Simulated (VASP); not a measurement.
# TlIn (Fm-3m) in VASP: notebook

TlIn is run at these levels: r2SCAN; tasks: single point.

All numbers are computed with VASP 6.6.1; they aren't measurements. Logs are shortened: lines on timing, memory, paths and dates and some standing lists are left out, and cuts for length are marked.

## 1. The cell of the first run

The structure is cubic, space group Fm-3m (No. 225). The conventional cell has a = 6.280 Å, b = 6.280 Å, c = 6.280 Å, α = 90.00°, β = 90.00°, γ = 90.00°. In (site symmetry m-3m) has 6 Tl at 3.14 Å within 4.1 Å. Within 4.1 Å of Tl (site symmetry m-3m) lie 6 In at 3.14 Å.

## 2. Single point, r2SCAN

File POSCAR:

```
TlIn
1.0
    0.0000000000      3.1400130000      3.1400130000
    3.1400130000      0.0000000000      3.1400130000
    3.1400130000      3.1400130000      0.0000000000
In Tl
1 1
Direct
    0.0000000000      0.0000000000      0.0000000000
    0.5000000000      0.5000000000      0.5000000000
```

File INCAR.step1:

```
SYSTEM = TlIn
PREC     = Accurate       ! precision mode
ENCUT    = 550            ! plane-wave cutoff, eV
ISMEAR   = -1             ! smearing method
SIGMA    = 0.1            ! smearing width, eV
LREAL    = .FALSE.        ! projectors in reciprocal space
LASPH    = .TRUE.         ! aspherical terms in the spheres
NELM     = 120            ! most SCF steps
NBANDS   = 20             ! bands
GGA      = PE             ! functional
ALGO     = Normal         ! electronic algorithm
EDIFF    = 1E-5           ! SCF threshold, eV
LWAVE    = .TRUE.         ! write WAVECAR
LCHARG   = .FALSE.        ! write CHGCAR
GGA_COMPAT= .FALSE.
```

File INCAR.step2:

```
SYSTEM = TlIn
PREC     = Accurate       ! precision mode
ENCUT    = 550            ! plane-wave cutoff, eV
EDIFF    = 1E-6           ! SCF threshold, eV
ISMEAR   = -1             ! smearing method
SIGMA    = 0.1            ! smearing width, eV
LREAL    = .FALSE.        ! projectors in reciprocal space
LASPH    = .TRUE.         ! aspherical terms in the spheres
NELM     = 120            ! most SCF steps
ALGO     = Normal         ! electronic algorithm
ISIF     = 2              ! what is computed and relaxed
LWAVE    = .FALSE.        ! write WAVECAR
LCHARG   = .FALSE.        ! write CHGCAR
METAGGA  = R2SCAN         ! meta-GGA
LMIXTAU  = .TRUE.       
NBANDS   = 20             ! bands
ISTART   = 1            
GGA_COMPAT= .FALSE.
```

File KPOINTS:

```
regular mesh
0
G
  9 9 9
  0 0 0
```

Potentials or basis: VASP PAW PBE potentials, release 64 (In_d, Tl_d).

Command:

```sh
$ cat potpaw_PBE.64/In_d/POTCAR potpaw_PBE.64/Tl_d/POTCAR > POTCAR
$ cp INCAR.step1 INCAR
$ mpirun -np 1 vasp_std > vasp.out
$ cp INCAR.step2 INCAR
$ mpirun -np 1 vasp_std > vasp.out
```

OUTCAR:

```text
SYSTEM = TlIn
   PREC = Accurate
   ENCUT = 550
   EDIFF = 1E-6
   ISMEAR = -1
   LREAL = .FALSE.
   LASPH = .TRUE.
   NELM = 120
   ISIF = 2
   METAGGA = R2SCAN
   ISTART = 1

 ion  position               nearest neighbor table
   1  0.000  0.000  0.000-   2 3.14   2 3.14   2 3.14   2 3.14   2 3.14   2 3.14
   2  0.500  0.500  0.500-   1 3.14   1 3.14   1 3.14   1 3.14   1 3.14   1 3.14

  LATTYP: Found a face centered cubic cell.
 ALAT       =     6.2800260000

  Lattice vectors:

 A1 = (   0.0000000000,   3.1400130000,   3.1400130000)
 A2 = (   3.1400130000,   0.0000000000,   3.1400130000)
 A3 = (   3.1400130000,   3.1400130000,   0.0000000000)

Analysis of symmetry for initial positions (statically):
=====================================================================
 Subroutine PRICEL returns:
 Original cell was already a primitive cell.

 Routine SETGRP: Setting up the symmetry group for a
 face centered cubic supercell.

 Subroutine GETGRP returns: Found 48 space group operations
 (whereof 48 operations were pure point group operations)
 out of a pool of 48 trial point group operations.

The static configuration has the point symmetry O_h .

Analysis of symmetry for dynamics (positions and initial velocities):
=====================================================================
 Subroutine PRICEL returns:
 Original cell was already a primitive cell.

 Routine SETGRP: Setting up the symmetry group for a
 face centered cubic supercell.

 Subroutine GETGRP returns: Found 48 space group operations
 (whereof 48 operations were pure point group operations)
 out of a pool of 48 trial point group operations.

The dynamic configuration has the point symmetry O_h .

 Subroutine INISYM returns: Found 48 space group operations
 (whereof 48 operations are pure point group operations),
 and found     1 'primitive' translations

----------------------------------------------------------------------------------------

                                     Primitive cell

  volume of cell :      61.9191

  direct lattice vectors                    reciprocal lattice vectors
     0.000000000  3.140013000  3.140013000    -0.159235010  0.159235010  0.159235010
     3.140013000  0.000000000  3.140013000     0.159235010 -0.159235010  0.159235010
     3.140013000  3.140013000  0.000000000     0.159235010  0.159235010 -0.159235010

  length of vectors
     4.440648971  4.440648971  4.440648971     0.275803127  0.275803127  0.275803127

  position of ions in fractional coordinates (direct lattice)
     0.000000000  0.000000000  0.000000000
     0.500000000  0.500000000  0.500000000

  ion indices of the primitive-cell ions
   primitive index   ion index
                 1           1
                 2           2

----------------------------------------------------------------------------------------

 KPOINTS: regular mesh

Automatic generation of k-mesh.
 Grid dimensions read from file:
 generate k-points for:    9    9    9

 Generating k-lattice:

  Cartesian coordinates                     Fractional coordinates (reciprocal lattice)
    -0.017692779  0.017692779  0.017692779     0.111111111  0.000000000  0.000000000
     0.017692779 -0.017692779  0.017692779     0.000000000  0.111111111  0.000000000
     0.017692779  0.017692779 -0.017692779     0.000000000  0.000000000  0.111111111

  Length of vectors
     0.030644792  0.030644792  0.030644792

  Shift w.r.t. Gamma in fractional coordinates (k-lattice)
     0.000000000  0.000000000  0.000000000

 Subroutine IBZKPT returns following result:
 ===========================================

 Found     35 irreducible k-points:

 Following reciprocal coordinates:
            Coordinates               Weight
  0.000000  0.000000  0.000000      1.000000
  0.111111  0.000000  0.000000      8.000000
  0.222222  0.000000  0.000000      8.000000
  0.333333  0.000000  0.000000      8.000000
  0.444444  0.000000  0.000000      8.000000
  0.111111  0.111111  0.000000      6.000000
[... 16 lines left out ...]
 -0.333333  0.333333  0.000000     12.000000
  0.444444  0.444444  0.000000      6.000000
 [... further k-points ...]
   k-points           NKPTS =     35   k-points in BZ     NKDIM =     35   number of bands    NBANDS=     20
   number of dos      NEDOS =    301   number of ions     NIONS =      2
   total plane-waves  NPLWV =  46656
   dimension x,y,z NGX =    36 NGY =   36 NGZ =   36
   dimension x,y,z NGXF=    72 NGYF=   72 NGZF=   72
   ions per type =               1   1
   NGX,Y,Z   is equivalent  to a cutoff of  13.48, 13.48, 13.48 a.u.
   NGXF,Y,Z  is equivalent  to a cutoff of  26.95, 26.95, 26.95 a.u.
 SYSTEM =  TlIn
   PREC   = accura    normal or accurate (medium, high low for compatibility)
   ISTART =      1    job   : 0-new  1-cont  2-samecut
   ICHARG =      0    charge: 1-file 2-atom 10-const
   ISPIN  =      1    spin polarized calculation?
   LNONCOLLINEAR =      F non collinear calculations
   LSORBIT =      F    spin-orbit coupling
   LASPH  =      T    aspherical Exc in radial PAW
   ENCUT  =  550.0 eV  40.42 Ry    6.36 a.u.   8.49  8.49  8.49*2*pi/ulx,y,z
   NELM   =    120;   NELMIN=  2; NELMDL=  0     # of ELM steps
   EDIFF  = 0.1E-05   stopping-criterion for ELM
   LREAL  =      F    real-space projection
   EDIFFG = 0.1E-04   stopping-criterion for IOM
   NSW    =      0    number of steps for IOM
   IBRION =     -1    ionic relax: 0-MD 1-quasi-New 2-CG
   NFREE  =      0    steps in history (QN), initial steepest desc. (CG)
   ISIF   =      2    stress and relaxation
   ISYM   =      2    0-nonsym 1-usesym 2-fastsym
   POTIM  = 0.5000    time-step for ionic-motion
   TEBEG  =    0.0;   TEEND  =   0.0 temperature during run
   PSTRESS=    0.0 pullay stress
   NELECT =      26.0000    total number of electrons
   NUPDOWN=      -1.0000    fix difference up-down
   EMIN   =  10.00;   EMAX   =-10.00  energy-range for DOS
   EFERMI =   0.00;   METHOD = LEGACY
   ISMEAR =    -1;   SIGMA  =   0.10  broadening in eV -4-tet -1-fermi 0-gaus
   EFERMI_NEDOS =   21; number of points for ismear=-14 and -15
   IALGO  =     38    algorithm
   IMIX   =      4    mixing-type and parameters
     AMIX     =   0.40;   BMIX     =  1.00
     AMIX_MAG =   1.60;   BMIX_MAG =  1.00
  volume/ion in A,a.u.               =      30.96       208.93
  Fermi-wavevector in a.u.,A,eV,Ry     =   1.225908  2.316630 20.447517  1.502850
  Thomas-Fermi vector in A             =   2.360928
   LORBIT       =      0    0 simple, 1 ext, 2 COOP (PROOUT), +10 PAW based schemes
   METAGGA = R2SCAN    functional components
   LHFCALC =     F    Hartree Fock is set to
   AEXX    =    0.0000 exact exchange contribution
   IVDW    =     0    specifies the selected vdW correction
   LEPSILON=     F    determine dielectric tensor
   LRPA    =     F    only Hartree local field effects (RPA)
 non-spin polarized calculation
  energy-cutoff  :      550.00
  volume of cell :       61.92
 maximum number of plane-waves:      1837
 NGX is ok and might be reduce to    36
   NGX = 17   NGY = 17   NGZ = 17

 number of electron      26.0000000 magnetization

 Free energy of the ion-electron system (eV)
  ---------------------------------------------------
  ext. energy  EPLUGINS =         0.00000000
  ---------------------------------------------------
  free energy    TOTEN  =       -75.54644672 eV

  energy without entropy =      -75.51195867  energy(sigma->0) =      -75.52920270

 E-fermi :   5.6292     XC(G=0): -10.2094

 val. band max:        5.6282836478   @ k =  -0.4444   0.4444   0.0000
 cond. band min:       5.7074002978   @ k =  -0.4444   0.3333   0.0000
 fundamental gap:      0.0791166500
 Fermi energy:         5.6292178273

 k-point     1 :       0.0000    0.0000    0.0000
  band No.  band energies     occupation
      1      -9.5898      2.00000
      2      -9.5898      2.00000
      3      -9.4999      2.00000
      4      -9.4999      2.00000
      5      -9.4999      2.00000
      6      -6.3058      2.00000
[... 12 lines left out ...]
     19      13.4860      0.00000
     20      13.5340      0.00000

 k-point     2 :       0.1111    0.0000    0.0000
  band No.  band energies     occupation
      1      -9.5824      2.00000
      2      -9.5824      2.00000
      3      -9.4978      2.00000
      4      -9.4958      2.00000
      5      -9.4958      2.00000
      6      -6.3091      2.00000
[... 12 lines left out ...]
     19      12.7830      0.00000
     20      13.8007      0.00000

 k-point     3 :       0.2222    0.0000    0.0000
  band No.  band energies     occupation
      1      -9.5639      2.00000
      2      -9.5639      2.00000
      3      -9.4922      2.00000
      4      -9.4850      2.00000
      5      -9.4850      2.00000
      6      -6.3336      2.00000
[... 12 lines left out ...]
     19      13.2869      0.00000
     20      14.5604      0.00000

 k-point     4 :       0.3333    0.0000    0.0000
  band No.  band energies     occupation
      1      -9.5432      2.00000
      2      -9.5432      2.00000
      3      -9.4859      2.00000
      4      -9.4716      2.00000
      5      -9.4716      2.00000
      6      -6.3861      2.00000
[... 12 lines left out ...]
     19      14.7832      0.00000
     20      15.7465      0.00000

 k-point     5 :       0.4444    0.0000    0.0000
  band No.  band energies     occupation
      1      -9.5301      2.00000
      2      -9.5301      2.00000
      3      -9.4816      2.00000
      4      -9.4620      2.00000
      5      -9.4620      2.00000
      6      -6.4214      2.00000
[... 12 lines left out ...]
     19      16.7835      0.00000
     20      17.2437      0.00000

 k-point     6 :       0.1111    0.1111    0.0000
  band No.  band energies     occupation
      1      -9.5870      2.00000
      2      -9.5748      2.00000
      3      -9.5022      2.00000
      4      -9.4921      2.00000
      5      -9.4921      2.00000
      6      -6.3097      2.00000
[... 12 lines left out ...]
     19      13.1128      0.00000
     20      14.2871      0.00000

 k-point     7 :       0.2222    0.1111    0.0000
  band No.  band energies     occupation
      1      -9.5776      2.00000
      2      -9.5591      2.00000
      3      -9.5009      2.00000
      4      -9.4833      2.00000
      5      -9.4822      2.00000
      6      -6.3612      2.00000
[... 12 lines left out ...]
     19      12.7787      0.00000
     20      14.8825      0.00000
[... 277 lines left out ...]
 k-point    20 :       0.3333    0.3333    0.0000
  band No.  band energies     occupation
      1      -9.5719      2.00000
      2      -9.5600      2.00000
      3      -9.5151      2.00000
      4      -9.4575      2.00000
      5      -9.4575      2.00000
      6      -6.5057      2.00000
[... 12 lines left out ...]
     19      15.7070      0.00000
     20      17.8233      0.00000

 k-point    21 :       0.4444    0.3333    0.0000
  band No.  band energies     occupation
      1      -9.5681      2.00000
      2      -9.5633      2.00000
      3      -9.5128      2.00000
      4      -9.4537      2.00000
      5      -9.4524      2.00000
      6      -6.5242      2.00000
[... 12 lines left out ...]
     19      16.7624      0.00000
     20      18.2656      0.00000

 k-point    22 :      -0.4444    0.3333    0.0000
  band No.  band energies     occupation
      1      -9.5710      2.00000
      2      -9.5475      2.00000
      3      -9.5008      2.00000
      4      -9.4567      2.00000
      5      -9.4523      2.00000
      6      -6.5082      2.00000
[... 12 lines left out ...]
     19      16.6847      0.00000
     20      17.2126      0.00000

 k-point    23 :      -0.3333    0.3333    0.0000
  band No.  band energies     occupation
      1      -9.5675      2.00000
      2      -9.5317      2.00000
      3      -9.4844      2.00000
      4      -9.4652      2.00000
      5      -9.4572      2.00000
      6      -6.4668      2.00000
[... 12 lines left out ...]
     19      15.2466      0.00000
     20      16.0477      0.00000

 k-point    24 :       0.4444    0.4444    0.0000
  band No.  band energies     occupation
      1      -9.5812      2.00000
      2      -9.5667      2.00000
      3      -9.5196      2.00000
      4      -9.4485      2.00000
      5      -9.4485      2.00000
      6      -6.5500      2.00000
[... 12 lines left out ...]
     19      18.3660      0.00000
     20      18.4067      0.00000

 [... further k-points ...]
[... 5 lines left out ...]
  --------------------------------------------------------------------------------------
  -------------------------------------------------------------------------------------
  Total       -0.3231681     -0.3231681     -0.3231681      0.0000000      0.0000000      0.0000000
  in kB       -8.3620872     -8.3620872     -8.3620872      0.0000000      0.0000000      0.0000000
  external PRESSURE =      -8.3620872 kB  Pullay stress =       0.0000000 kB

 VOLUME and BASIS-vectors are now :
 -----------------------------------------------------------------------------
  energy-cutoff  :      550.00
  volume of cell :       61.92
      direct lattice vectors                 reciprocal lattice vectors
     0.000000000  3.140013000  3.140013000    -0.159235010  0.159235010  0.159235010
     3.140013000  0.000000000  3.140013000     0.159235010 -0.159235010  0.159235010
     3.140013000  3.140013000  0.000000000     0.159235010  0.159235010 -0.159235010

 POSITION                                       TOTAL-FORCE (eV/Angst)
 -----------------------------------------------------------------------------------
      0.00000      0.00000      0.00000        -0.000000      0.000000     -0.000000
      3.14001      3.14001      3.14001         0.000000     -0.000000      0.000000
 -----------------------------------------------------------------------------------
    total drift:                                0.000000      0.000000      0.000000

  FREE ENERGIE OF THE ION-ELECTRON SYSTEM (eV)
  ---------------------------------------------------
  free  energy   TOTEN  =       -75.5464467184 eV

  energy  without entropy=      -75.5119586741  energy(sigma->0) =      -75.52920270
```

It took 2.8 min on 1 thread of Intel Xeon 8481C, shared host; peak memory 0.24 GiB.

Results:

```
Free energy            : -75.5464 eV
Pressure               : -0.8 GPa
Band gap on the k mesh : zero (bands 13 and 14 overlap by 4.77 eV)
```

Caveat: the PAW data sets were made with another functional, which shifts forces and pressure a little; spin-orbit coupling is left out, which moves the levels of the heavy elements.

## 3. Single point, r2SCAN

POSCAR is that of step 2.

File INCAR.step1:

```
SYSTEM = TlIn
PREC = Accurate
ENCUT = 550
ISMEAR = -1
SIGMA = 0.1
LREAL = .FALSE.
LASPH = .TRUE.
NELM = 120
NBANDS = 20
GGA = PE
ALGO = Normal
EDIFF = 1E-5
LWAVE = .TRUE.
LCHARG = .FALSE.
GGA_COMPAT = .FALSE.
```

File INCAR.step2:

```
SYSTEM = TlIn
PREC = Accurate
ENCUT = 550
EDIFF = 1E-6
ISMEAR = -1
SIGMA = 0.1
LREAL = .FALSE.
LASPH = .TRUE.
NELM = 120
ALGO = Normal
ISIF = 2
LWAVE = .FALSE.
LCHARG = .FALSE.
METAGGA = R2SCAN
LMIXTAU = .TRUE.
NBANDS = 20
ISTART = 1
GGA_COMPAT = .FALSE.
```

File KPOINTS:

```
Automatic mesh
0
G
  5 5 5
  0 0 0
```

Potentials or basis: VASP PAW PBE potentials, release 64 (In_d, Tl_d).

Command:

```sh
$ cat potpaw_PBE.64/In_d/POTCAR potpaw_PBE.64/Tl_d/POTCAR > POTCAR
$ cp INCAR.step1 INCAR
$ mpirun -np 1 vasp_std > vasp.out
$ cp INCAR.step2 INCAR
$ mpirun -np 1 vasp_std > vasp.out
```

It took 50 s on 1 thread of Intel Xeon 8481C, shared host; peak memory 0.23 GiB.

It converged, with:

```yaml
Free_energy: -75.5866 eV
Pressure: -1.3 GPa
Band_gap_on_the_k_mesh: zero (bands 13 and 14 overlap by 4.05 eV)
```

Levels at points of the mesh, in eV from the Fermi level:
```
           k point  band 8  band 9  band 10  band 11  band 12  band 13  band 14  band 15  band 16  band 17
(0.00, 0.00, 0.00)  -12.09  -12.05   -12.05    -9.80     0.93     1.86     1.86     1.86     7.12     7.12
```

Caveat: the PAW data sets were made with another functional, which shifts forces and pressure a little; spin-orbit coupling is left out, which moves the levels of the heavy elements.

The gap in the log of VASP goes by the Fermi energy; the results here count the filled bands.